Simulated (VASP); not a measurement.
Given:

```
Au
1.0
    0.00000     2.07727     2.07727
    2.07727     0.00000     2.07727
    2.07727     2.07727     0.00000
Au
1
Cartesian
  0.00000   0.00000   0.00000
```

Computed with PBE GGA, VASP's PBE PAW potentials (set 64) (plane waves; VASP 6.6.1). Settings: 480 eV cut-off, 14×14×14 Γ-centred mesh, first-order Methfessel-Paxton smearing of 0.10 eV, potentials Au.

Each row applies one change to this cell, which was relaxed at other settings and keeps the small stress of the first row; at a fixed cut-off the stress holds a Pulay part, so it need not integrate to ΔE exactly. Stress is in GPa, positive when the cell is compressed.

| change | ΔE (meV/atom) | σxx | σyy | σzz | largest shear component, with its sign (GPa) | largest force (eV/Å) |
|---|---|---|---|---|---|---|
| none | 0.0 | 0.01 | 0.01 | 0.01 | 0.00 | 0.000 |
| biaxial strain of +0.5 % in the yz plane | 0.7 | -1.20 | -1.40 | -1.40 | 0.00 | 0.000 |
| biaxial strain of +2.0 % in the xy plane | 11.5 | -4.88 | -4.88 | -4.54 | 0.00 | 0.000 |
| uniaxial strain of -4.0 % along x | [?] | [?] | [?] | [?] | [?] | [?] |
| isotropic strain of -0.5 % | 2.0 | 2.22 | 2.22 | 2.22 | 0.00 | 0.000 |
| uniaxial strain of +1.5 % along z | 2.0 | -1.79 | -1.79 | -2.27 | 0.00 | 0.000 |
| isotropic strain of -3.0 % | [?] | [?] | [?] | [?] | [?] | [?] |
| biaxial strain of -1.5 % in the xz plane | 8.2 | 4.88 | 4.33 | 4.88 | 0.00 | 0.000 |

### Question
Fill in the missing entries.

### Answer

- isotropic strain of -3.0 %, ΔE (meV/atom): 75.9
- isotropic strain of -3.0 %, σxx: 17.03
- isotropic strain of -3.0 %, σyy: 17.03
- isotropic strain of -3.0 %, σzz: 17.03
- isotropic strain of -3.0 %, largest shear component, with its sign (GPa): 0.00
- isotropic strain of -3.0 %, largest force (eV/Å): 0.000
- uniaxial strain of -4.0 % along x, ΔE (meV/atom): 16.2
- uniaxial strain of -4.0 % along x, σxx: 7.26
- uniaxial strain of -4.0 % along x, σyy: 6.26
- uniaxial strain of -4.0 % along x, σzz: 6.26
- uniaxial strain of -4.0 % along x, largest shear component, with its sign (GPa): 0.00
- uniaxial strain of -4.0 % along x, largest force (eV/Å): 0.000

Failed runs are left out, and for metals the shear rows, which the mesh's noise covers.

The compound is Au in the fcc structure.
